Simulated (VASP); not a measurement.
# CsCuBr2 (alpha-NaFeO2 type (invented)) (C2/m) in VASP: single point with PBE

Aim: the single point of CsCuBr2 (alpha-NaFeO2 type (invented)) with PBE.

Program: VASP 6.6.1. These are calculated values, not measurements. Logs are shortened: lines on timing, memory, paths and dates and some standing lists are left out, and cuts for length are marked.

## (1) The cell of the first run

The structure is monoclinic, space group C2/m (No. 12). The conventional cell has a = 7.473 Å, b = 4.293 Å, c = 8.070 Å, α = 90.00°, β = 107.98°, γ = 90.00°. Cs (site symmetry 2/m) has 6 Br at 3.52 to 3.54 Å and 6 Cs at 4.29 to 4.31 Å and 6 Cu at 4.57 to 4.58 Å within 4.6 Å. Within 3.7 Å of Cu (site symmetry 2/m) lie 6 Br at 2.81 to 2.84 Å. Br (site symmetry m) has 3 Cu at 2.81 to 2.84 Å and 3 Cs at 3.52 to 3.54 Å and 3 Br at 3.61 to 3.65 Å within 3.7 Å.

## (2) Single point, PBE (strain xx of -0.005, then relaxed in part)

Contents of INCAR:

```
SYSTEM = CsCuBr2
PREC     = Accurate       ! precision mode
ENCUT    = 520            ! plane-wave cutoff, eV
EDIFF    = 1E-6           ! SCF threshold, eV
ISMEAR   = 0              ! smearing method
SIGMA    = 0.01           ! smearing width, eV
LREAL    = .FALSE.        ! projectors in reciprocal space
LASPH    = .TRUE.         ! aspherical terms in the spheres
NELM     = 100            ! most SCF steps
ALGO     = Normal         ! electronic algorithm
ISIF     = 2              ! what is computed and relaxed
LWAVE    = .FALSE.        ! write WAVECAR
LCHARG   = .TRUE.         ! write CHGCAR
GGA      = PE             ! functional
LELF     = .TRUE.         ! ELF
LVHAR    = .TRUE.       
NBANDS   = 25             ! bands
```

Contents of KPOINTS:

```
regular mesh
0
G
  6 6 6
  0 0 0
```

Contents of POSCAR:

```
CsCuBr2
1.0
    2.1464746497      1.2454953671      7.6757010010
   -2.1464746497      1.2454953671      7.6757010010
    0.0000000000     -2.4909902113      7.6757010859
Cs Cu Br
1 1 2
Direct
    1.0000000000      0.0000000000      0.0000000000
    0.5000000000      0.5000000000      0.5000000000
    0.2214930976      0.2214930976      0.2302676911
    0.7785069024      0.7785069024      0.7697323089
```

Potentials or basis: VASP PAW PBE potentials, release 64 (Cs_sv, Cu, Br).

On the command line:

```sh
cat potpaw_PBE.64/Cs_sv/POTCAR potpaw_PBE.64/Cu/POTCAR potpaw_PBE.64/Br/POTCAR > POTCAR
mpirun -np 1 vasp_std > vasp.out
```

OUTCAR:

```text
SYSTEM = CsCuBr2
   PREC = Accurate
   ENCUT = 520
   EDIFF = 1E-6
   ISMEAR = 0
   LREAL = .FALSE.
   LASPH = .TRUE.
   NELM = 100
   ISIF = 2
   GGA = PE

 ion  position               nearest neighbor table
   1  0.000  0.000  0.000-
   2  0.500  0.500  0.500-
   3  0.221  0.221  0.230-
   4  0.779  0.779  0.770-

  LATTYP: Found a base centered monoclinic cell.
 ALAT       =     7.4729711568
 B/A-ratio  =     0.5744635178
 C/A-ratio  =     1.0798629055
 COS(beta)  =    -0.3086811591

  Lattice vectors:

 A1 = (   2.1464746497,   3.7364855784,  -0.0000000849)
 A2 = (  -2.1464746497,   3.7364855784,  -0.0000000849)
 A3 = (   0.0000000000,  -2.4909902113,   7.6757010859)

Analysis of symmetry for initial positions (statically):
=====================================================================
 Subroutine PRICEL returns:
 Original cell was already a primitive cell.

 Routine SETGRP: Setting up the symmetry group for a
 base centered monoclinic supercell.

 Subroutine GETGRP returns: Found  4 space group operations
 (whereof  4 operations were pure point group operations)
 out of a pool of  4 trial point group operations.

The static configuration has the point symmetry C_2h.

Analysis of symmetry for dynamics (positions and initial velocities):
=====================================================================
 Subroutine PRICEL returns:
 Original cell was already a primitive cell.

 Routine SETGRP: Setting up the symmetry group for a
 base centered monoclinic supercell.

 Subroutine GETGRP returns: Found  4 space group operations
 (whereof  4 operations were pure point group operations)
 out of a pool of  4 trial point group operations.

The dynamic configuration has the point symmetry C_2h.

 Subroutine INISYM returns: Found  4 space group operations
 (whereof  4 operations are pure point group operations),
 and found     1 'primitive' translations

----------------------------------------------------------------------------------------

                                     Primitive cell

  volume of cell :     123.1224

  direct lattice vectors                    reciprocal lattice vectors
     2.146474650  1.245495367  7.675701001     0.232940091  0.133815585  0.043427084
    -2.146474650  1.245495367  7.675701001    -0.232940091  0.133815585  0.043427084
     0.000000000 -2.490990211  7.675701086     0.000000000 -0.267631167  0.043427093

  length of vectors
     8.066907585  8.066907585  8.069784346     0.272127926  0.272127926  0.271131617

  position of ions in fractional coordinates (direct lattice)
     0.000000000  0.000000000  0.000000000
     0.500000000  0.500000000  0.500000000
     0.221493098  0.221493098  0.230267691
     0.778506902  0.778506902  0.769732309

  ion indices of the primitive-cell ions
   primitive index   ion index
                 1           1
                 2           2
                 3           3
                 4           4

----------------------------------------------------------------------------------------

 KPOINTS: regular mesh

Automatic generation of k-mesh.
 Grid dimensions read from file:
 generate k-points for:    6    6    6

 Generating k-lattice:

  Cartesian coordinates                     Fractional coordinates (reciprocal lattice)
     0.038823348  0.022302598  0.007237847     0.166666667 -0.000000000  0.000000000
    -0.038823348  0.022302598  0.007237847    -0.000000000  0.166666667  0.000000000
     0.000000000 -0.044605195  0.007237849     0.000000000  0.000000000  0.166666667

  Length of vectors
     0.045354654  0.045354654  0.045188603

  Shift w.r.t. Gamma in fractional coordinates (k-lattice)
     0.000000000  0.000000000  0.000000000

 Subroutine IBZKPT returns following result:
 ===========================================

 Found     68 irreducible k-points:

 Following reciprocal coordinates:
            Coordinates               Weight
  0.000000  0.000000  0.000000      1.000000
  0.166667  0.000000 -0.000000      4.000000
  0.333333  0.000000  0.000000      4.000000
  0.500000  0.000000  0.000000      2.000000
  0.166667  0.166667 -0.000000      2.000000
  0.333333  0.166667  0.000000      4.000000
[... 16 lines left out ...]
 -0.333333  0.166667  0.166667      4.000000
 -0.166667  0.166667  0.166667      4.000000
 [... further k-points ...]
   k-points           NKPTS =     68   k-points in BZ     NKDIM =     68   number of bands    NBANDS=     25
   number of dos      NEDOS =    301   number of ions     NIONS =      4
   total plane-waves  NPLWV = 216000
   dimension x,y,z NGX =    60 NGY =   60 NGZ =   60
   dimension x,y,z NGXF=   120 NGYF=  120 NGZF=  120
   ions per type =               1   1   2
   NGX,Y,Z   is equivalent  to a cutoff of  12.37, 12.37, 12.36 a.u.
   NGXF,Y,Z  is equivalent  to a cutoff of  24.73, 24.73, 24.72 a.u.
 SYSTEM =  CsCuBr2
   PREC   = accura    normal or accurate (medium, high low for compatibility)
   ISTART =      0    job   : 0-new  1-cont  2-samecut
   ICHARG =      2    charge: 1-file 2-atom 10-const
   ISPIN  =      1    spin polarized calculation?
   LNONCOLLINEAR =      F non collinear calculations
   LSORBIT =      F    spin-orbit coupling
   LASPH  =      T    aspherical Exc in radial PAW
   ENCUT  =  520.0 eV  38.22 Ry    6.18 a.u.  15.00 15.00 15.00*2*pi/ulx,y,z
   NELM   =    100;   NELMIN=  2; NELMDL= -5     # of ELM steps
   EDIFF  = 0.1E-05   stopping-criterion for ELM
   LREAL  =      F    real-space projection
   EDIFFG = 0.1E-04   stopping-criterion for IOM
   NSW    =      0    number of steps for IOM
   IBRION =     -1    ionic relax: 0-MD 1-quasi-New 2-CG
   NFREE  =      0    steps in history (QN), initial steepest desc. (CG)
   ISIF   =      2    stress and relaxation
   ISYM   =      2    0-nonsym 1-usesym 2-fastsym
   POTIM  = 0.5000    time-step for ionic-motion
   TEBEG  =    0.0;   TEEND  =   0.0 temperature during run
   PSTRESS=    0.0 pullay stress
   NELECT =      34.0000    total number of electrons
   NUPDOWN=      -1.0000    fix difference up-down
   EMIN   =  10.00;   EMAX   =-10.00  energy-range for DOS
   EFERMI =   0.00;   METHOD = LEGACY
   ISMEAR =     0;   SIGMA  =   0.01  broadening in eV -4-tet -1-fermi 0-gaus
   EFERMI_NEDOS =   21; number of points for ismear=-14 and -15
   IALGO  =     38    algorithm
   IMIX   =      4    mixing-type and parameters
     AMIX     =   0.40;   BMIX     =  1.00
     AMIX_MAG =   1.60;   BMIX_MAG =  1.00
  volume/ion in A,a.u.               =      30.78       207.72
  Fermi-wavevector in a.u.,A,eV,Ry     =   1.066077  2.014594 15.463309  1.136521
  Thomas-Fermi vector in A             =   2.201650
   LORBIT       =      0    0 simple, 1 ext, 2 COOP (PROOUT), +10 PAW based schemes
   GGA     = PE    functional components
   LHFCALC =     F    Hartree Fock is set to
   AEXX    =    0.0000 exact exchange contribution
   IVDW    =     0    specifies the selected vdW correction
   LEPSILON=     F    determine dielectric tensor
   LRPA    =     F    only Hartree local field effects (RPA)
 non-spin polarized calculation
 Gauss-broadening in eV      SIGMA  =   0.01
  energy-cutoff  :      520.00
  volume of cell :      123.12
 maximum number of plane-waves:      3328
   NGX = 29   NGY = 29   NGZ = 31

 number of electron      33.9999992 magnetization

 Free energy of the ion-electron system (eV)
  ---------------------------------------------------
  ext. energy  EPLUGINS =         0.00000000
  ---------------------------------------------------
  free energy    TOTEN  =       -11.08097212 eV

  energy without entropy =      -11.08097212  energy(sigma->0) =      -11.08097212

 E-fermi :   2.5070     XC(G=0):  -8.5755

 val. band max:        2.3771110372   @ k =   0.5000   0.5000   0.5000
 cond. band min:       3.4539676470   @ k =   0.0000   0.0000   0.0000
 fundamental gap:      1.0768566097
 Fermi energy:         2.5069835047

 k-point     1 :       0.0000    0.0000    0.0000
  band No.  band energies     occupation
      1     -19.7529      2.00000
      2     -12.7393      2.00000
      3     -12.3363      2.00000
      4      -6.4311      2.00000
      5      -6.2532      2.00000
      6      -6.2480      2.00000
[... 17 lines left out ...]
     24       8.6292      0.00000
     25       8.7487      0.00000

 k-point     2 :       0.1667    0.0000   -0.0000
  band No.  band energies     occupation
      1     -19.7290      2.00000
      2     -12.6843      2.00000
      3     -12.3182      2.00000
      4      -6.4931      2.00000
      5      -6.4363      2.00000
      6      -6.3080      2.00000
[... 17 lines left out ...]
     24       8.5187      0.00000
     25       8.5573      0.00000

 k-point     3 :       0.3333    0.0000    0.0000
  band No.  band energies     occupation
      1     -19.6806      2.00000
      2     -12.5493      2.00000
      3     -12.3062      2.00000
      4      -6.9049      2.00000
      5      -6.4514      2.00000
      6      -6.4160      2.00000
[... 17 lines left out ...]
     24       8.9521      0.00000
     25       8.9967      0.00000

 k-point     4 :       0.5000    0.0000    0.0000
  band No.  band energies     occupation
      1     -19.6559      2.00000
      2     -12.4456      2.00000
      3     -12.3361      2.00000
      4      -7.0871      2.00000
      5      -6.4680      2.00000
      6      -6.4585      2.00000
[... 17 lines left out ...]
     24       9.3841      0.00000
     25      10.0696      0.00000
[... 477 lines left out ...]
 k-point    22 :       0.5000    0.1667    0.1667
  band No.  band energies     occupation
      1     -19.6805      2.00000
      2     -12.5534      2.00000
      3     -12.3031      2.00000
      4      -6.8971      2.00000
      5      -6.4432      2.00000
      6      -6.4161      2.00000
[... 17 lines left out ...]
     24       8.7880      0.00000
     25       9.0232      0.00000

 k-point    23 :      -0.3333    0.1667    0.1667
  band No.  band energies     occupation
      1     -19.6559      2.00000
      2     -12.4533      2.00000
      3     -12.3280      2.00000
      4      -7.0917      2.00000
      5      -6.4684      2.00000
      6      -6.4520      2.00000
[... 17 lines left out ...]
     24       9.4418      0.00000
     25      10.2204      0.00000

 k-point    24 :      -0.1667    0.1667    0.1667
  band No.  band energies     occupation
      1     -19.6806      2.00000
      2     -12.5552      2.00000
      3     -12.2991      2.00000
      4      -6.9140      2.00000
      5      -6.4509      2.00000
      6      -6.4164      2.00000
[... 17 lines left out ...]
     24       8.9064      0.00000
     25       9.3085      0.00000

 [... further k-points ...]

------------------------ aborting loop because EDIFF is reached ----------------------------------------

  FORCE on cell =-STRESS in cart. coord.  units (eV):
  Direction    XX          YY          ZZ          XY          YZ          ZX
  --------------------------------------------------------------------------------------
  -------------------------------------------------------------------------------------
  Total        0.0191295      0.2758188      0.1254795      0.0000000     -0.0758857      0.0000000
  in kB        0.2489304      3.5891970      1.6328494      0.0000000     -0.9874922      0.0000000
  external PRESSURE =       1.8236589 kB  Pullay stress =       0.0000000 kB

 VOLUME and BASIS-vectors are now :
 -----------------------------------------------------------------------------
  energy-cutoff  :      520.00
  volume of cell :      123.12
      direct lattice vectors                 reciprocal lattice vectors
     2.146474650  1.245495367  7.675701001     0.232940091  0.133815585  0.043427084
    -2.146474650  1.245495367  7.675701001    -0.232940091  0.133815585  0.043427084
     0.000000000 -2.490990211  7.675701086     0.000000000 -0.267631167  0.043427093

 POSITION                                       TOTAL-FORCE (eV/Angst)
 -----------------------------------------------------------------------------------
      0.00000      0.00000      0.00000        -0.000000      0.000000      0.000000
      0.00000      0.00000     11.51355         0.000000     -0.000000      0.000000
      0.00000     -0.02186      5.16770        -0.000000      0.001149     -0.006106
      0.00000      0.02186     17.85941        -0.000000     -0.001149      0.006106
 -----------------------------------------------------------------------------------
    total drift:                                0.000000     -0.000000      0.000000

  FREE ENERGIE OF THE ION-ELECTRON SYSTEM (eV)
  ---------------------------------------------------
  free  energy   TOTEN  =       -11.0809721250 eV

  energy  without entropy=      -11.0809721250  energy(sigma->0) =      -11.08097212
```

Wall time 13 min (1 thread of Intel Xeon 6975P-C, shared host); peak memory 0.62 GiB.

What came out:

* Free energy: -11.0810 eV
* Pressure: 0.2 GPa
* Largest force: 0.006 eV/Å
* Band gap on the k mesh: 1.08 eV, indirect (least direct gap 1.13 eV)

Forces in eV/Å, atoms in the order of the input:
```
Cs   0.000  0.000  0.000
Cu   0.000  0.000  0.000
Br   0.000  0.001 -0.006
Br   0.000 -0.001  0.006
```

Caveat: the cell differs from its parent crystal (strain xx of -0.005, then relaxed in part); spin-orbit coupling is left out, which moves the levels of the heavy elements. A k mesh can miss the band edges.
